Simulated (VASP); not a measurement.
# YLu3 (Pm-3m) in VASP: notebook

Runs on YLu3. Level: LDA. Tasks: relaxation of cell and atoms.

All numbers are computed with VASP 6.6.1; they aren't measurements. Logs are shortened: lines on timing, memory, paths and dates and some standing lists are left out, and cuts for length are marked.

### Step 1. The cell of the first run

Symmetry: Pm-3m, No. 221, cubic system. Conventional cell: a = 4.729 Å, b = 4.729 Å, c = 4.729 Å, α = 90.00°, β = 90.00°, γ = 90.00°. Lu (site symmetry 4/mmm) has 8 Lu at 3.34 Å and 4 Y at 3.34 Å within 4.4 Å. Y (site symmetry m-3m) has 12 Lu at 3.34 Å within 4.4 Å.

### Step 2. Relaxation of cell and atoms, LDA

Input file INCAR:

```
SYSTEM = YLu3
  PREC = Accurate
  ENCUT = 600
  EDIFF = 1E-6
  ISMEAR = -1
  SIGMA = 0.05
  LREAL = .FALSE.
  LASPH = .TRUE.
  NELM = 80
  ALGO = Normal
  ISIF = 3
  LWAVE = .FALSE.
  LCHARG = .FALSE.
  GGA = CA
  IBRION = 2
  NSW = 80
  EDIFFG = -0.01
```

Input file KPOINTS:

```
regular mesh
0
G
  5 5 5
  0 0 0
```

Input file POSCAR:

```
YLu3
1.0
    4.7285140381      0.0000000000      0.0000000000
    0.0000000000      4.7285140381      0.0000000000
    0.0000000000      0.0000000000      4.7285140381
Lu Y
3 1
Direct
    0.0000000000      0.0000000000      0.0000000000
    0.0000000000      0.5000000000      0.5000000000
    0.5000000000      0.0000000000      0.5000000000
    0.5000000000      0.5000000000      0.0000000000
```

Potentials or basis: VASP PAW PBE potentials, release 64 (Lu, Y_sv).

Run with:

```sh
cat potpaw_PBE.64/Lu/POTCAR potpaw_PBE.64/Y_sv/POTCAR > POTCAR
mpirun -np 1 vasp_std > vasp.out
```

OUTCAR:

```text
SYSTEM = YLu3
   PREC = Accurate
   ENCUT = 600
   EDIFF = 1E-6
   ISMEAR = -1
   LREAL = .FALSE.
   LASPH = .TRUE.
   NELM = 80
   ISIF = 3
   GGA = CA
   IBRION = 2
   NSW = 80
   EDIFFG = -0.01

 ion  position               nearest neighbor table
   1  0.000  0.000  0.000-   2 3.34   3 3.34   4 3.34   2 3.34   3 3.34   2 3.34   4 3.34   2 3.34
                             3 3.34   4 3.34   3 3.34   4 3.34
   2  0.000  0.500  0.500-   1 3.34   3 3.34   4 3.34   1 3.34   4 3.34   1 3.34   3 3.34   1 3.34
                             3 3.34   4 3.34   4 3.34   3 3.34
   3  0.500  0.000  0.500-   1 3.34   2 3.34   4 3.34   1 3.34   4 3.34   2 3.34   4 3.34   4 3.34
                             1 3.34   2 3.34   1 3.34   2 3.34
   4  0.500  0.500  0.000-   1 3.34   2 3.34   3 3.34   2 3.34   3 3.34   1 3.34   3 3.34   3 3.34
                             1 3.34   2 3.34   2 3.34   1 3.34

  LATTYP: Found a simple cubic cell.
 ALAT       =     4.7285140381

  Lattice vectors:

 A1 = (   4.7285140381,   0.0000000000,   0.0000000000)
 A2 = (   0.0000000000,   4.7285140381,   0.0000000000)
 A3 = (   0.0000000000,   0.0000000000,   4.7285140381)

Analysis of symmetry for initial positions (statically):
=====================================================================
 Subroutine PRICEL returns:
 Original cell was already a primitive cell.

 Routine SETGRP: Setting up the symmetry group for a
 simple cubic supercell.

 Subroutine GETGRP returns: Found 48 space group operations
 (whereof 16 operations were pure point group operations)
 out of a pool of 48 trial point group operations.

The static configuration has the point symmetry D_4h.
 The point group associated with its full space group is O_h .

Analysis of symmetry for dynamics (positions and initial velocities):
=====================================================================
 Subroutine PRICEL returns:
 Original cell was already a primitive cell.

 Routine SETGRP: Setting up the symmetry group for a
 simple cubic supercell.

 Subroutine GETGRP returns: Found 48 space group operations
 (whereof 16 operations were pure point group operations)
 out of a pool of 48 trial point group operations.

The dynamic configuration has the point symmetry D_4h.
 The point group associated with its full space group is O_h .

 Subroutine INISYM returns: Found 48 space group operations
 (whereof 16 operations are pure point group operations),
 and found     1 'primitive' translations

----------------------------------------------------------------------------------------

                                     Primitive cell

  volume of cell :     105.7241

  direct lattice vectors                    reciprocal lattice vectors
     4.728514038  0.000000000  0.000000000     0.211482929  0.000000000  0.000000000
     0.000000000  4.728514038  0.000000000     0.000000000  0.211482929  0.000000000
     0.000000000  0.000000000  4.728514038     0.000000000  0.000000000  0.211482929

  length of vectors
     4.728514038  4.728514038  4.728514038     0.211482929  0.211482929  0.211482929

  position of ions in fractional coordinates (direct lattice)
     0.000000000  0.000000000  0.000000000
     0.000000000  0.500000000  0.500000000
     0.500000000  0.000000000  0.500000000
     0.500000000  0.500000000  0.000000000

  ion indices of the primitive-cell ions
   primitive index   ion index
                 1           1
                 2           2
                 3           3
                 4           4

----------------------------------------------------------------------------------------

 KPOINTS: regular mesh

Automatic generation of k-mesh.
 Grid dimensions read from file:
 generate k-points for:    5    5    5

 Generating k-lattice:

  Cartesian coordinates                     Fractional coordinates (reciprocal lattice)
     0.042296586  0.000000000  0.000000000     0.200000000  0.000000000  0.000000000
     0.000000000  0.042296586  0.000000000     0.000000000  0.200000000  0.000000000
     0.000000000  0.000000000  0.042296586     0.000000000  0.000000000  0.200000000

  Length of vectors
     0.042296586  0.042296586  0.042296586

  Shift w.r.t. Gamma in fractional coordinates (k-lattice)
     0.000000000  0.000000000  0.000000000

 Subroutine IBZKPT returns following result:
 ===========================================

 Found     10 irreducible k-points:

 Following reciprocal coordinates:
            Coordinates               Weight
  0.000000  0.000000  0.000000      1.000000
  0.200000  0.000000  0.000000      6.000000
  0.400000  0.000000  0.000000      6.000000
  0.200000  0.200000  0.000000     12.000000
  0.400000  0.200000  0.000000     24.000000
  0.400000  0.400000  0.000000     12.000000
  0.200000  0.200000  0.200000      8.000000
  0.400000  0.200000  0.200000     24.000000
  0.400000  0.400000  0.200000     24.000000
  0.400000  0.400000  0.400000      8.000000
   k-points           NKPTS =     10   k-points in BZ     NKDIM =     10   number of bands    NBANDS=     51
   number of dos      NEDOS =    301   number of ions     NIONS =      4
   total plane-waves  NPLWV =  64000
   dimension x,y,z NGX =    40 NGY =   40 NGZ =   40
   dimension x,y,z NGXF=    80 NGYF=   80 NGZF=   80
   ions per type =               3   1
   NGX,Y,Z   is equivalent  to a cutoff of  14.06, 14.06, 14.06 a.u.
   NGXF,Y,Z  is equivalent  to a cutoff of  28.13, 28.13, 28.13 a.u.
 SYSTEM =  YLu3
   PREC   = accura    normal or accurate (medium, high low for compatibility)
   ISTART =      0    job   : 0-new  1-cont  2-samecut
   ICHARG =      2    charge: 1-file 2-atom 10-const
   ISPIN  =      1    spin polarized calculation?
   LNONCOLLINEAR =      F non collinear calculations
   LSORBIT =      F    spin-orbit coupling
   LASPH  =      T    aspherical Exc in radial PAW
   ENCUT  =  600.0 eV  44.10 Ry    6.64 a.u.   9.44  9.44  9.44*2*pi/ulx,y,z
   NELM   =     80;   NELMIN=  2; NELMDL= -5     # of ELM steps
   EDIFF  = 0.1E-05   stopping-criterion for ELM
   LREAL  =      F    real-space projection
   EDIFFG = -.1E-01   stopping-criterion for IOM
   NSW    =     80    number of steps for IOM
   IBRION =      2    ionic relax: 0-MD 1-quasi-New 2-CG
   NFREE  =      1    steps in history (QN), initial steepest desc. (CG)
   ISIF   =      3    stress and relaxation
   ISYM   =      2    0-nonsym 1-usesym 2-fastsym
   POTIM  = 0.5000    time-step for ionic-motion
   TEBEG  =    0.0;   TEEND  =   0.0 temperature during run
   PSTRESS=    0.0 pullay stress
   NELECT =      86.0000    total number of electrons
   NUPDOWN=      -1.0000    fix difference up-down
   EMIN   =  10.00;   EMAX   =-10.00  energy-range for DOS
   EFERMI =   0.00;   METHOD = LEGACY
   ISMEAR =    -1;   SIGMA  =   0.05  broadening in eV -4-tet -1-fermi 0-gaus
   EFERMI_NEDOS =   21; number of points for ismear=-14 and -15
   IALGO  =     38    algorithm
   IMIX   =      4    mixing-type and parameters
     AMIX     =   0.40;   BMIX     =  1.00
     AMIX_MAG =   1.60;   BMIX_MAG =  1.00
  volume/ion in A,a.u.               =      26.43       178.37
  Fermi-wavevector in a.u.,A,eV,Ry     =   1.528210  2.887898 31.775387  2.335425
  Thomas-Fermi vector in A             =   2.636000
   LORBIT       =      0    0 simple, 1 ext, 2 COOP (PROOUT), +10 PAW based schemes
   GGA     = CA    functional components
   LHFCALC =     F    Hartree Fock is set to
   AEXX    =    0.0000 exact exchange contribution
   IVDW    =     0    specifies the selected vdW correction
   LEPSILON=     F    determine dielectric tensor
   LRPA    =     F    only Hartree local field effects (RPA)
 conjugate gradient relaxation of ions
 non-spin polarized calculation
  energy-cutoff  :      600.00
  volume of cell :      105.72
 maximum number of plane-waves:      3575
 NGX is ok and might be reduce to    40
   NGX = 19   NGY = 19   NGZ = 19

--------------------------------------- Ionic step        1  -------------------------------------------

 number of electron      85.9999962 magnetization

 Free energy of the ion-electron system (eV)
  ---------------------------------------------------
  ext. energy  EPLUGINS =         0.00000000
  ---------------------------------------------------
  free energy    TOTEN  =       -22.46061205 eV

  energy without entropy =      -22.40952984  energy(sigma->0) =      -22.43507094

------------------------ aborting loop because EDIFF is reached ----------------------------------------

  FORCE on cell =-STRESS in cart. coord.  units (eV):
  Direction    XX          YY          ZZ          XY          YZ          ZX
  --------------------------------------------------------------------------------------
  -------------------------------------------------------------------------------------
  Total        0.0939677      0.0939677      0.0939677      0.0000000     -0.0000000      0.0000000
  in kB        1.4240169      1.4240169      1.4240169      0.0000000     -0.0000000      0.0000000
  external PRESSURE =       1.4240169 kB  Pullay stress =       0.0000000 kB

 VOLUME and BASIS-vectors are now :
 -----------------------------------------------------------------------------
  energy-cutoff  :      600.00
  volume of cell :      105.72
      direct lattice vectors                 reciprocal lattice vectors
     4.728514038  0.000000000  0.000000000     0.211482929  0.000000000  0.000000000
     0.000000000  4.728514038  0.000000000     0.000000000  0.211482929  0.000000000
     0.000000000  0.000000000  4.728514038     0.000000000  0.000000000  0.211482929

 POSITION                                       TOTAL-FORCE (eV/Angst)
 -----------------------------------------------------------------------------------
      0.00000      0.00000      0.00000         0.000000      0.000000      0.000000
      0.00000      2.36426      2.36426         0.000000      0.000000      0.000000
      2.36426      0.00000      2.36426         0.000000      0.000000      0.000000
      2.36426      2.36426      0.00000         0.000000      0.000000      0.000000
 -----------------------------------------------------------------------------------
    total drift:                               -0.000000     -0.000000     -0.000000

  FREE ENERGIE OF THE ION-ELECTRON SYSTEM (eV)
  ---------------------------------------------------
  free  energy   TOTEN  =       -22.4606120491 eV

  energy  without entropy=      -22.4095298363  energy(sigma->0) =      -22.43507094

--------------------------------------- Ionic step        2  -------------------------------------------

 number of electron      85.9999962 magnetization

 Free energy of the ion-electron system (eV)
  ---------------------------------------------------
  ext. energy  EPLUGINS =         0.00000000
  ---------------------------------------------------
  free energy    TOTEN  =       -22.46078272 eV

  energy without entropy =      -22.40907052  energy(sigma->0) =      -22.43492662

 E-fermi :   2.7323     XC(G=0): -11.2092

 val. band max:        2.6996932675   @ k =   0.4000   0.2000   0.2000
 cond. band min:       2.7394775164   @ k =   0.4000   0.4000   0.2000
 fundamental gap:      0.0397842489
 Fermi energy:         2.7323367090

 k-point     1 :       0.0000    0.0000    0.0000
  band No.  band energies     occupation
      1     -52.9797      2.00000
      2     -52.9321      2.00000
      3     -52.9321      2.00000
      4     -39.1235      2.00000
      5     -24.0868      2.00000
      6     -24.0868      2.00000
[... 43 lines left out ...]
     50       5.3858      0.00000
     51       7.4877      0.00000

 k-point     2 :       0.2000    0.0000    0.0000
  band No.  band energies     occupation
      1     -52.9757      2.00000
      2     -52.9361      2.00000
      3     -52.9321      2.00000
      4     -39.1235      2.00000
      5     -24.0604      2.00000
      6     -24.0604      2.00000
[... 424 lines left out ...]
 k-point    10 :       0.4000    0.4000    0.4000
  band No.  band energies     occupation
      1     -52.9508      2.00000
      2     -52.9463      2.00000
      3     -52.9463      2.00000
      4     -39.1226      2.00000
      5     -24.1917      2.00000
      6     -24.0392      2.00000
[... 43 lines left out ...]
     50       4.7816      0.00000
     51       4.9187      0.00000

------------------------ aborting loop because EDIFF is reached ----------------------------------------

  FORCE on cell =-STRESS in cart. coord.  units (eV):
  Direction    XX          YY          ZZ          XY          YZ          ZX
  --------------------------------------------------------------------------------------
  -------------------------------------------------------------------------------------
  Total       -0.0146789     -0.0146789     -0.0146789     -0.0000000     -0.0000000     -0.0000000
  in kB       -0.2216943     -0.2216943     -0.2216943     -0.0000000     -0.0000000     -0.0000000
  external PRESSURE =      -0.2216943 kB  Pullay stress =       0.0000000 kB

 VOLUME and BASIS-vectors are now :
 -----------------------------------------------------------------------------
  energy-cutoff  :      600.00
  volume of cell :      106.08
      direct lattice vectors                 reciprocal lattice vectors
     4.733872924  0.000000000  0.000000000     0.211243524 -0.000000000  0.000000000
     0.000000000  4.733872924  0.000000000     0.000000000  0.211243524  0.000000000
    -0.000000000 -0.000000000  4.733872924     0.000000000  0.000000000  0.211243524

 POSITION                                       TOTAL-FORCE (eV/Angst)
 -----------------------------------------------------------------------------------
      0.00000      0.00000      0.00000         0.000000      0.000000      0.000000
      0.00000      2.36694      2.36694        -0.000000     -0.000000      0.000000
      2.36694     -0.00000      2.36694        -0.000000     -0.000000      0.000000
      2.36694      2.36694      0.00000         0.000000     -0.000000      0.000000
 -----------------------------------------------------------------------------------
    total drift:                               -0.000000     -0.000000     -0.000000

  FREE ENERGIE OF THE ION-ELECTRON SYSTEM (eV)
  ---------------------------------------------------
  free  energy   TOTEN  =       -22.4607827191 eV

  energy  without entropy=      -22.4090705205  energy(sigma->0) =      -22.43492662

 reached required accuracy - stopping structural energy minimisation
```

Run time: 4 min. Hardware: 1 thread of Intel Xeon 8259CL, shared host; peak memory 0.24 GiB.

Results:

| Quantity | Value |
| --- | --- |
| Free energy | -22.4608 eV |
| Relaxed volume | 26.52 Å³/atom |
| Relaxed cell | a = 4.734 Å, b = 4.734 Å, c = 4.734 Å, α = 90.00°, β = 90.00°, γ = 90.00° |
| Space group after relaxing (to 0.1 Å) | Pm-3m (No. 221) |
| Energy gained by relaxing | 0.0 meV/atom |
| Ionic steps | 2 |
| Pressure after relaxing | 0.0 GPa |
| Band gap on the k mesh | zero (bands 43 and 44 overlap by 1.73 eV) |

Step by step:
```
step  energy change (eV)  largest force (eV/Å)  pressure (GPa)  volume (Å³)
   1              0.0000                0.0000            0.14       105.72
   2             -0.0002                0.0000           -0.02       106.08
```

Final structure:
```xyz
4
Lattice="4.7339 0.0000 0.0000 0.0000 4.7339 0.0000 0.0000 0.0000 4.7339" Properties=species:S:1:pos:R:3 pbc="T T T"
Lu    0.0000    0.0000    0.0000
Lu    0.0000    2.3669    2.3669
Lu    2.3669    0.0000    2.3669
Y     2.3669    2.3669    0.0000
```

Caveat: the PAW data sets were made with another functional, which shifts forces and pressure a little; spin-orbit coupling is left out, which moves the levels of the heavy elements.

### Step 3. Relaxation of cell and atoms, LDA

This run uses another cell than the first one, of 30.28 Å³/atom.

Input file INCAR:

```
PREC = Accurate
ENCUT = 600
EDIFF = 1E-6
ISMEAR = -1
SIGMA = 0.05
LREAL = False
LASPH = True
NELM = 60
ALGO = Normal
ISIF = 3
LWAVE = False
LCHARG = False
GGA = CA
IBRION = 2
NSW = 80
EDIFFG = -0.01
```

Input file KPOINTS:

```
regular mesh
0
Gamma
  5 5 5
```

Input file POSCAR:

```
YLu3
1.0
    4.9475000000      0.0000000000      0.0000000000
    0.0000000000      4.9475000000      0.0000000000
    0.0000000000      0.0000000000      4.9475000000
Lu Y
3 1
Direct
    0.0000000000      0.0000000000      0.0000000000
    0.0000000000      0.5000000000      0.5000000000
    0.5000000000      0.0000000000      0.5000000000
    0.5000000000      0.5000000000      0.0000000000
```

Potentials or basis: VASP PAW PBE potentials, release 64 (Lu, Y_sv).

Run with:

```sh
cat potpaw_PBE.64/Lu/POTCAR potpaw_PBE.64/Y_sv/POTCAR > POTCAR
mpirun -np 1 vasp_std > vasp.out
```

It took 12 min on 1 thread of Intel Xeon 8259CL, shared host; peak memory 0.25 GiB.

It converged, with:

- Free energy: -22.4620 eV
- Relaxed volume: 26.51 Å³/atom
- Relaxed cell: a = 4.733 Å, b = 4.733 Å, c = 4.733 Å, α = 90.00°, β = 90.00°, γ = 90.00°
- Space group after relaxing (to 0.1 Å): Pm-3m (No. 221)
- Energy gained by relaxing: 67.5 meV/atom
- Ionic steps: 5
- Pressure after relaxing: 0.0 GPa
- Band gap on the k mesh: zero (bands 43 and 44 overlap by 1.74 eV)

The path:
```tsv
step	energy change (eV)	largest force (eV/Å)	pressure (GPa)	volume (Å³)
1	0.0000	0.0000	-5.08	121.10
2	-0.2684	0.0000	1.03	105.04
3	-0.2695	0.0000	-0.28	106.67
4	-0.2700	0.0000	-0.10	106.32
5	-0.2700	0.0000	0.03	106.04
```

Final structure:
```
CELL_PARAMETERS angstrom
4.73317 0.00000 0.00000
0.00000 4.73317 0.00000
0.00000 0.00000 4.73317
ATOMIC_POSITIONS crystal
Lu 0.00000 0.00000 0.00000
Lu 0.00000 0.50000 0.50000
Lu 0.50000 0.00000 0.50000
Y 0.50000 0.50000 0.00000
```

Levels at points of the mesh, in eV from the Fermi level:
```csv
k point,band 41,band 42,band 43,band 44,band 45,band 46,band 47,band 48
"(0.00, 0.00, 0.00)",-2.09,-1.14,-1.14,-1.14,2.16,2.16,2.16,2.66
```

Caveat: the PAW data sets were made with another functional, which shifts forces and pressure a little; spin-orbit coupling is left out, which moves the levels of the heavy elements.
